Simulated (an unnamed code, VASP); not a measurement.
## H15C19 (C wire along [111], 38 atoms a period, H-terminated): VASP beside the unnamed code

Aim: how closely do two programs agree when they are given the same cell, functional and k mesh? The cell is taken from a series of runs on this material, whose earlier steps may have relaxed, scaled, displaced or heated it; both programs get it as it stands.

Program: the unnamed code. Level of theory: plane waves, with VASP 6.6.1 beside it; r2SCAN. Results are calculated unless marked as measured.

## (1) Set-up

The cell holds 68 atoms: 38 C and 30 H. Its edges and angles: a = 13.678 Å, b = 14.742 Å, c = 6.291 Å, α = 90.0°, β = 90.0°, γ = 90.0°. Vacuum lies along a and b. The structure's axis is c.

## (2) the unnamed code: single point, r2SCAN

The unnamed code runs on its PAW soft_1 files.

A single point takes one fixed geometry, so differences don't come from the geometry; what else differs is listed under the comparison.

input.yaml

```yaml
crystal:
  lattice:
    - [13.678, 0.0, 0.0]
    - [0.0, 14.742, 0.0]
    - [0.0, 0.0, 6.2911577683]
  atoms:
    - { symbol: C, position: [0.406706332, 0.450020355, 0.001125346] }
    - { symbol: C, position: [0.499988842, 0.303301721, 0.998057122] }
    - { symbol: C, position: [0.593271352, 0.450020355, 0.001125346] }
    - { symbol: C, position: [0.315121432, 0.599019908, 0.241010074] }
    - { symbol: C, position: [0.406326105, 0.449815844, 0.250586128] }
    - { symbol: C, position: [0.499988842, 0.301929149, 0.24100673] }
    - { symbol: C, position: [0.499988842, 0.600335121, 0.250588063] }
    - { symbol: C, position: [0.593651579, 0.449815844, 0.250586128] }
    - { symbol: C, position: [0.684856251, 0.599019908, 0.241010074] }
    - { symbol: H, position: [0.247511523, 0.433021112, 0.286165677] }
    - { symbol: H, position: [0.311251262, 0.330599571, 0.286172145] }
    - { symbol: H, position: [0.436254484, 0.736341487, 0.286172621] }
    - { symbol: H, position: [0.5637232, 0.736341487, 0.286172621] }
    - { symbol: H, position: [0.688726422, 0.330599571, 0.286172145] }
    - { symbol: H, position: [0.752466161, 0.433021112, 0.286165677] }
    - { symbol: H, position: [0.247511523, 0.566957035, 0.297167657] }
    - { symbol: H, position: [0.311251262, 0.669378576, 0.297161188] }
    - { symbol: H, position: [0.436254484, 0.263636659, 0.297160712] }
    - { symbol: H, position: [0.5637232, 0.263636659, 0.297160712] }
    - { symbol: H, position: [0.688726422, 0.669378576, 0.297161188] }
    - { symbol: H, position: [0.752466161, 0.566957035, 0.297167657] }
    - { symbol: C, position: [0.315121432, 0.400958239, 0.342323259] }
    - { symbol: C, position: [0.406326105, 0.550162303, 0.332747205] }
    - { symbol: C, position: [0.499988842, 0.399643026, 0.33274527] }
    - { symbol: C, position: [0.499988842, 0.698048998, 0.342326603] }
    - { symbol: C, position: [0.593651579, 0.550162303, 0.332747205] }
    - { symbol: C, position: [0.684856251, 0.400958239, 0.342323259] }
    - { symbol: C, position: [0.316401763, 0.401645485, 0.585272254] }
    - { symbol: C, position: [0.406706332, 0.549957792, 0.582207988] }
    - { symbol: C, position: [0.499988842, 0.400049405, 0.582204667] }
    - { symbol: C, position: [0.499988842, 0.696676425, 0.585276212] }
    - { symbol: C, position: [0.593271352, 0.549957792, 0.582207988] }
    - { symbol: C, position: [0.683575921, 0.401645485, 0.585272254] }
    - { symbol: H, position: [0.249677707, 0.53414572, 0.616008936] }
    - { symbol: H, position: [0.342951882, 0.684039313, 0.616007132] }
    - { symbol: H, position: [0.406715261, 0.281781677, 0.616002151] }
    - { symbol: H, position: [0.593262422, 0.281781677, 0.616002151] }
    - { symbol: H, position: [0.657025801, 0.684039313, 0.616007132] }
    - { symbol: H, position: [0.750299976, 0.53414572, 0.616008936] }
    - { symbol: H, position: [0.250631067, 0.366415737, 0.645215016] }
    - { symbol: H, position: [0.499988842, 0.767139827, 0.645219814] }
    - { symbol: H, position: [0.749346616, 0.366415737, 0.645215016] }
    - { symbol: C, position: [0.316607188, 0.499215316, 0.669880601] }
    - { symbol: C, position: [0.407575035, 0.353025735, 0.669877764] }
    - { symbol: C, position: [0.409020561, 0.647727136, 0.669882633] }
    - { symbol: C, position: [0.499988842, 0.499989039, 0.66510559] }
    - { symbol: C, position: [0.590957123, 0.647727136, 0.669882633] }
    - { symbol: C, position: [0.592402649, 0.353025735, 0.669877764] }
    - { symbol: C, position: [0.683370496, 0.499215316, 0.669880601] }
    - { symbol: C, position: [0.316607188, 0.500762831, 0.913452732] }
    - { symbol: C, position: [0.409020561, 0.35225101, 0.9134507] }
    - { symbol: C, position: [0.407575035, 0.646952412, 0.913455569] }
    - { symbol: C, position: [0.499988842, 0.499989108, 0.918227743] }
    - { symbol: C, position: [0.592402649, 0.646952412, 0.913455569] }
    - { symbol: C, position: [0.590957123, 0.35225101, 0.9134507] }
    - { symbol: C, position: [0.683370496, 0.500762831, 0.913452732] }
    - { symbol: H, position: [0.250631067, 0.63356241, 0.938118317] }
    - { symbol: H, position: [0.499988842, 0.23283832, 0.938113519] }
    - { symbol: H, position: [0.749346616, 0.63356241, 0.938118317] }
    - { symbol: H, position: [0.249677707, 0.465832427, 0.967324397] }
    - { symbol: H, position: [0.342951882, 0.315938833, 0.967326202] }
    - { symbol: H, position: [0.406715261, 0.71819647, 0.967331182] }
    - { symbol: H, position: [0.593262422, 0.71819647, 0.967331182] }
    - { symbol: H, position: [0.657025801, 0.315938833, 0.967326202] }
    - { symbol: H, position: [0.750299976, 0.465832427, 0.967324397] }
    - { symbol: C, position: [0.316401763, 0.598332662, 0.99806108] }
    - { symbol: C, position: [0.499988842, 0.599928742, 0.001128667] }
    - { symbol: C, position: [0.683575921, 0.598332662, 0.99806108] }
kpoints:
  mp_grid: { grid: [1, 1, 10] }
  band_path: { path: ["Γ", Z], npoints: 90 }
scf:
  occupations: { method: fermi_dirac, width: 0.05 }
hamiltonian:
  xc: r2scan
  pseudopotentials: { kind: paw, paw: { folder: soft_1 } }
```

The run is started by

```bash
dft run input.yaml --threads 4 --pin off --max-ram 16384MiB --backend cpu --events-out ev --progress --plain --runs-dir out
```

Numbers of over 12 decimals in the logs are rounded to 6 here.

The program printed:

```text
Engine: dft, aarch64-unknown-linux-gnu
Pseudopotentials: kind: paw
Pseudopotential: C, paw, valence charge 4, recommended cutoff 500 eV (meta_gga), soft_1/C.paw
Pseudopotential: H, paw, valence charge 1, recommended cutoff 500 eV (meta_gga), soft_1/H.paw
Functional definition: r2SCAN
  parameter k0 = 0.174
  parameter k1 = 0.065
  parameter a1 = 4.9479
  exchange = r2scan_x(k0 = k0, k1 = k1, a1 = a1)
  correlation = r2scan_c
Crystal: 68 atoms, lattice volume = 1268.556 Å³
Basis set: ecut = 500 eV, 32235 PW (Γ), exchange–correlation on 400×432×192 points (64 copies of the dense FFT grid, shifted against one another)
Bands: 159, of which v1, the nominal top of the filled ones, is band 91 counted from 1 (90 counted from 0)
Symmetry: 4 space group operations
Space group: P2/m (ITA 10), of the structure as read, at distance tolerance 1.1e-4 Å
k-points: 6 of 10
Non-local potential: C, projectors of the file, l = 0: 2, l = 1: 2, l = 2: 1
Non-local potential: H, projectors of the file, l = 0: 2, l = 1: 1
PAW form: soft (Blöchl's): semilocal exchange-correlation on the pseudo side does not see the compensation charge
PAW frozen core: C, regenerated for the run's functional (the file was generated under x = pbe(κ = 0.804, μ = 0.219515), c = pbe(β = 0.066725))
PAW one-centre angular grid: C, 302 points (default); XC on 219 of its mesh's 2255 points in the sphere
PAW one-centre angular grid: H, 302 points (default); XC on 160 Gauss nodes
Initial density: superposition of atomic densities (neutral atoms: chi_scale 0, normalization atom)
Initial wavefunctions: pseudopotential atomic-orbital guess
Functional: x = r2scan, c = r2scan; τ floored in thin density (d = 2e-4 eV/Å³)
SCF iter   1: F=—  HF=-10066.955978 eV  |F-HF|=—  |Δ(HF+E_count)|=         —  Δρ=7.53e-2  dr2=7.75e1  dr2_τ=1.18e1  ethr=3.10e-3  ⟨swp⟩=8.0  Hψ=5337  notcnv=0  defer=121
preconditioner: auto → Resta (q_TF=auto, 1.974 Å⁻¹)  ε∞=1.6  [insulator: Δε(μ)=7.453 eV  Ē_g=17.980 eV  σ=0.050 eV  W_gap=1.00  n_scr=154 (ndim 8)  ℏωp=14.1 eV  f_vac=0.597  D(μ)=0.00/eV (n_scr^D=0)  ε∞_Penn≈1.6  vacuum switching on, ρ_ref=2.3e-2 e/Å³]
SCF iter   2: F=—  HF=-10046.118831 eV  |F-HF|=—  |Δ(HF+E_count)|=    2.08e1  Δρ=3.52e-2  dr2=1.02e1  dr2_τ=5.71e-1  ethr=3.10e-3  ⟨swp⟩=3.5  Hψ=1976  notcnv=0  defer=373
SCF iter   3: F=—  HF=-10045.395518 eV  |F-HF|=—  |Δ(HF+E_count)|=   7.23e-1  Δρ=9.64e-3  dr2=1.08e0  dr2_τ=7.93e-2  ethr=3.10e-3  ⟨swp⟩=3.0  Hψ=1011  notcnv=0  defer=373
SCF iter   4: F=—  HF=-10045.346398 eV  |F-HF|=—  |Δ(HF+E_count)|=   4.91e-2  Δρ=2.19e-3  dr2=8.60e-2  dr2_τ=6.10e-3  ethr=5.94e-4  ⟨swp⟩=4.3  Hψ=1590  notcnv=0  defer=366
SCF iter   5: F=—  HF=-10045.343792 eV  |F-HF|=—  |Δ(HF+E_count)|=   2.61e-3  Δρ=7.16e-4  dr2=4.92e-3  dr2_τ=6.52e-4  ethr=4.72e-5  ⟨swp⟩=2.0  Hψ=1047  notcnv=0  defer=366
SCF iter   6: F=—  HF=-10045.347152 eV  |F-HF|=—  |Δ(HF+E_count)|=   3.36e-3  Δρ=1.84e-4  dr2=2.37e-4  dr2_τ=4.09e-5  ethr=2.70e-6  ⟨swp⟩=2.0  Hψ=1139  notcnv=0  defer=366
SCF iter   7: F=—  HF=-10045.347544 eV  |F-HF|=—  |Δ(HF+E_count)|=   3.93e-4  Δρ=5.37e-5  dr2=2.62e-5  dr2_τ=4.64e-6  ethr=1.30e-7  ⟨swp⟩=2.0  Hψ=1165  notcnv=0  defer=366
SCF iter   8: F=—  HF=-10045.347386 eV  |F-HF|=—  |Δ(HF+E_count)|=   1.59e-4  Δρ=1.02e-5  dr2=9.02e-7  dr2_τ=1.40e-7  ethr=1.44e-8  ⟨swp⟩=2.0  Hψ=1450  notcnv=0  defer=366
SCF iter   9: F=—  HF=-10045.347387 eV  |F-HF|=—  |Δ(HF+E_count)|=   1.31e-6  Δρ=3.15e-6  dr2=1.45e-7  dr2_τ=1.73e-8  ethr=5.49e-11  ⟨swp⟩=28.2  Hψ=9141  notcnv=0
SCF iter  10: F=-10045.347387 eV  HF=-10045.347387 eV  |F-HF|=1.69e-8  |Δ(HF+E_count)|=   7.84e-8  Δρ=1.01e-6  dr2=8.11e-9  dr2_τ=8.29e-10  ethr=5.49e-11  ⟨swp⟩=6.0  Hψ=3211  notcnv=0
SCF 1 converged in 10 iterations: F = -10045.347387 eV  dr2 = 8.11e-9
  greatest PAW one-centre occupation: 0.665 electrons in one spin orbital (limit 2), on the C atom at site 24 (counted from 0), in its partial waves of l = 0
NSCF: frozen V_eff on 91 k-points
SCF converged after 10 iterations
Free energy (F): -10045.347387 eV
Harris-Foulkes:  -10045.347387 eV  (|F-HF|=1.69e-8)
Internal energy: -10045.347387 eV  (E = F + TS)
E sigma→0 (E₀):  -10045.347387 eV
Fermi energy:    0.521659 eV
--- Per-component energies (eV) ---
  E_band       = -1653.552529
  E_kinetic    = 3809.158216
  E_local      = -62760.939447  (includes V_loc(G=0)·N_el)
  E_nonlocal   = 876.976475
  E_hartree    = 29707.967276
  E_xc         = -2048.033645
  E_vxc        = -2828.738972  (∫ρ·V_xc dr)
  E_paw        = -3876.473483  (= ΣΔE_a)
  E_vpaw       = -319.334440  (= ΣTr[D̂ρ^β])
  E_aug_tail   = -0.002648  (compensation charges beyond the density's cutoff)
  E_vtau       = 153.403256  (kinetic-family band-sum trace: ∫τ·v_τ [+ j·A + Jᵃ·Aᵃ] dr)
  E_ewald      = 24246.941277
  E_core_change = -0.941408  (= ΣΔE_core)
  E_smearing   = -0.000000  (= −TS)
  E_closure    = -0.000000  (closes the sum)
  Σ components = -10045.347387   (vs F -10045.347387, Δ=0.00e0)
--- Band table (eV; the first three rows and the last of 6) ---
  k-point 0: bands = [... 87 lower, -2.4103, -2.0015, -2.0013, -1.4794, 2.5567, 3.0235, 3.1776, 3.3047, ... 64 higher]
  k-point 1: bands = [... 87 lower, -2.4808, -2.0012, -2.0011, -1.5892, 2.5830, 3.0557, 3.2129, 3.3384, ... 64 higher]
  k-point 2: bands = [... 87 lower, -2.6700, -2.0245, -2.0245, -1.9135, 2.6668, 3.1536, 3.3170, 3.4394, ... 64 higher]
  k-point 5: bands = [... 87 lower, -2.4227, -2.4227, -2.3395, -2.3393, 3.3094, 3.3829, 3.7928, 3.9002, ... 64 higher]
```

It took 10 min on 4 threads of Arm Neoverse V1, shared host; peak memory 13 GiB.

The column dr2 measures how far the density is from self-consistency, as an energy; F and HF (Harris–Foulkes) agree once it is small.

## (3) VASP: single point, r2SCAN

The same cell, functional, mesh and smearing now go to VASP, with its own data sets.

Lines of VASP's logs that name or quote its potential files are left out.

INCAR

```
SYSTEM = H15C19
PREC = Accurate
ENCUT = 580
EDIFF = 1E-06
NELM = 120
ISMEAR = -1
SIGMA = 0.05
LREAL = Auto
ALGO = Normal
METAGGA = R2SCAN
LASPH = .TRUE.
NBANDS = 144
LORBIT = 11
LWAVE = .FALSE.
LCHARG = .FALSE.
ISIF = 2
GGA_COMPAT = .FALSE.
EFERMI = MIDGAP
LMIXTAU = .TRUE.
KPAR = 4
```

POSCAR

```
H15C19
1.0
   13.6780000000      0.0000000000      0.0000000000
    0.0000000000     14.7420000000      0.0000000000
    0.0000000000      0.0000000000      6.2911577683
C H
38 30
Direct
    0.4067174900      0.4500203550      0.0011253460
    0.5000000000      0.3033017215      0.9980571220
    0.5932825100      0.4500203550      0.0011253460
    0.3151325905      0.5990199080      0.2410100745
    0.4063372630      0.4498158440      0.2505861285
    0.5000000000      0.3019291490      0.2410067305
    0.5000000000      0.6003351210      0.2505880635
    0.5936627370      0.4498158440      0.2505861285
    0.6848674095      0.5990199080      0.2410100745
    0.3151325905      0.4009582390      0.3423232595
    0.4063372630      0.5501623030      0.3327472055
    0.5000000000      0.3996430260      0.3327452705
    0.5000000000      0.6980489980      0.3423266035
    0.5936627370      0.5501623030      0.3327472055
    0.6848674095      0.4009582390      0.3423232595
    0.3164129210      0.4016454850      0.5852722540
    0.4067174900      0.5499577920      0.5822079880
    0.5000000000      0.4000494050      0.5822046670
    0.5000000000      0.6966764255      0.5852762120
    0.5932825100      0.5499577920      0.5822079880
    0.6835870790      0.4016454850      0.5852722540
    0.3166183460      0.4992153160      0.6698806015
    0.4075861930      0.3530257350      0.6698777645
    0.4090317190      0.6477271365      0.6698826335
    0.5000000000      0.4999890390      0.6651055905
    0.5909682810      0.6477271365      0.6698826335
    0.5924138070      0.3530257350      0.6698777645
    0.6833816540      0.4992153160      0.6698806015
    0.3166183460      0.5007628310      0.9134527325
    0.4090317190      0.3522510105      0.9134507005
    0.4075861930      0.6469524120      0.9134555695
    0.5000000000      0.4999891080      0.9182277435
    0.5924138070      0.6469524120      0.9134555695
    0.5909682810      0.3522510105      0.9134507005
    0.6833816540      0.5007628310      0.9134527325
    0.3164129210      0.5983326620      0.9980610800
    0.5000000000      0.5999287420      0.0011286670
    0.6835870790      0.5983326620      0.9980610800
    0.2475226810      0.4330211120      0.2861656770
    0.3112624200      0.3305995710      0.2861721455
    0.4362656420      0.7363414875      0.2861726215
    0.5637343580      0.7363414875      0.2861726215
    0.6887375800      0.3305995710      0.2861721455
    0.7524773190      0.4330211120      0.2861656770
    0.2475226810      0.5669570350      0.2971676570
    0.3112624200      0.6693785760      0.2971611885
    0.4362656420      0.2636366595      0.2971607125
    0.5637343580      0.2636366595      0.2971607125
    0.6887375800      0.6693785760      0.2971611885
    0.7524773190      0.5669570350      0.2971676570
    0.2496888655      0.5341457200      0.6160089365
    0.3429630405      0.6840393135      0.6160071320
    0.4067264195      0.2817816770      0.6160021515
    0.5932735805      0.2817816770      0.6160021515
    0.6570369595      0.6840393135      0.6160071320
    0.7503111345      0.5341457200      0.6160089365
    0.2506422255      0.3664157370      0.6452150165
    0.5000000000      0.7671398270      0.6452198145
    0.7493577745      0.3664157370      0.6452150165
    0.2506422255      0.6335624100      0.9381183175
    0.5000000000      0.2328383200      0.9381135195
    0.7493577745      0.6335624100      0.9381183175
    0.2496888655      0.4658324270      0.9673243975
    0.3429630405      0.3159388335      0.9673262020
    0.4067264195      0.7181964700      0.9673311825
    0.5932735805      0.7181964700      0.9673311825
    0.6570369595      0.3159388335      0.9673262020
    0.7503111345      0.4658324270      0.9673243975
```

KPOINTS

```
Automatic mesh
0
Gamma
1 1 10
0 0 0
```

Potentials, in the order of the species: C and H (PBE family, release 64).

The run is started by

```bash
mpirun -np 8 vasp_std
```

The program printed:

```text
[banner, memory and clock lines left out]
running    8 mpi-ranks, on    1 nodes
[...]
|                                                                             |
|           W    W    AA    RRRRR   N    N  II  N    N   GGGG   !!!           |
|           W    W   A  A   R    R  NN   N  II  NN   N  G    G  !!!           |
|           W    W  A    A  R    R  N N  N  II  N N  N  G       !!!           |
|           W WW W  AAAAAA  RRRRR   N  N N  II  N  N N  G  GGG   !            |
|           WW  WW  A    A  R   R   N   NN  II  N   NN  G    G                |
|           W    W  A    A  R    R  N    N  II  N    N   GGGG   !!!           |
|                                                                             |
|     For optimal performance we recommend to set                             |
|       NCORE = 2 up to number-of-cores-per-socket                            |
|     NCORE specifies how many cores store one orbital (NPAR=cpu/NCORE).      |
|     This setting can greatly improve the performance of VASP for DFT.       |
[...]
|               ----> ADVICE to this user running VASP <----                  |
|                                                                             |
|     You enforced a specific xc type in the INCAR file but a different       |
|     [... a line on the potential file left out ...]
|     I HOPE YOU KNOW WHAT YOU ARE DOING!                                     |
|                                                                             |

 LDA part: xc-table for (None), standard interpolation
 POSCAR, INCAR and KPOINTS ok, starting setup
[...]
entering main loop
       N       E                     dE             d eps       ncg     rms          rms(c)
DAV:   1     0.131684834491E+04    0.13168E+04   -0.77152E+04  1736   0.111E+03
DAV:   2    -0.330559790801E+03   -0.16474E+04   -0.15473E+04  2504   0.257E+02
DAV:   3    -0.546602701104E+03   -0.21604E+03   -0.21451E+03  2208   0.930E+01
DAV:   4    -0.552712710060E+03   -0.61100E+01   -0.60911E+01  2368   0.185E+01
[...]
DAV:  37    -0.485097904880E+03   -0.24293E-05   -0.89639E-07  1312   0.461E-03    0.119E-04
DAV:  38    -0.485097906079E+03   -0.11994E-05   -0.21981E-06  1560   0.610E-03    0.103E-04
DAV:  39    -0.485097906708E+03   -0.62925E-06   -0.10900E-06  1312   0.471E-03
   1 F= -.48509791E+03 E0= -.48509791E+03  d E =-.255016E-17
```

Parts of OUTCAR (step 3):

```text
 POSITION                                       TOTAL-FORCE (eV/Angst)
 -----------------------------------------------------------------------------------
      5.56308      6.63420      0.00708         0.010168      0.005650     -0.011665
      6.83900      4.47127      6.27893        -0.000000     -0.044116     -0.054395
      8.11492      6.63420      0.00708        -0.010168      0.005650     -0.011665
      4.31038      8.83075      1.51623        -0.085702      0.048124      0.082824
      5.55788      6.63119      1.57648         0.013767      0.008865     -0.001584
      6.83900      4.45104      1.51621        -0.000000     -0.097878      0.082613
      6.83900      8.85014      1.57649        -0.000000     -0.016244     -0.001950
      8.12012      6.63119      1.57648        -0.013767      0.008865     -0.001584
      9.36762      8.83075      1.51623         0.085702      0.048124      0.082824
      4.31038      5.91093      2.15361        -0.085702     -0.048124     -0.082824
      5.55788      8.11049      2.09337         0.013767     -0.008865      0.001584
      6.83900      5.89154      2.09335        -0.000000      0.016244      0.001950
      6.83900     10.29064      2.15363        -0.000000      0.097878     -0.082613
      8.12012      8.11049      2.09337        -0.013767     -0.008865      0.001584
[...]
-----------------------------------------------------------------------------------
    total drift:                               -0.000000     -0.000012      0.000098

  FREE ENERGIE OF THE ION-ELECTRON SYSTEM (eV)
  ---------------------------------------------------
  free  energy   TOTEN  =      -485.0979067083 eV

  energy  without entropy=     -485.0979067083  energy(sigma->0) =     -485.09790671

[... 2 further parts left out ...]
```

## (4) Side by side

Known differences besides the potentials themselves: VASP keeps PBE cores, the unnamed code makes them for the functional; the cutoff is 500 eV in the unnamed code and 580 eV in VASP (PREC = Accurate, projectors in real space). Total energies have different zeros and are not compared.

Both answers:

```csv
quantity,unnamed code,VASP,difference
gap on the k mesh (eV),4.036,4.050,-0.014
```

A gap on the mesh is an upper bound, since the band edges may lie between its points.

## (5) What came out

* difference in gap on the k mesh (single point, r2SCAN): -0.014 eV

What this shows: The difference in gap on the k mesh is -0.014 eV (single point, r2SCAN), within the 0.08 eV picked in this series as the mark of a large difference. Such differences can come from data sets, numerical settings and the points named under the comparisons, not from the functional's error against experiment.

[Lines on the potential files, build, host, timing and source positions are cut from VASP's logs without a mark.]

[Logs are printed without paths, hosts, clocks, repeated set-up lines and the standing remarks that a program may print on its own settings, such as how far it seeks lower states.]

[Hosts, paths, dates, database ids (printed as entryN), source tags and the programs' standing remarks are cut or masked in the printed files.]

[VASP runs that did not converge can be left out without a line of their own.]
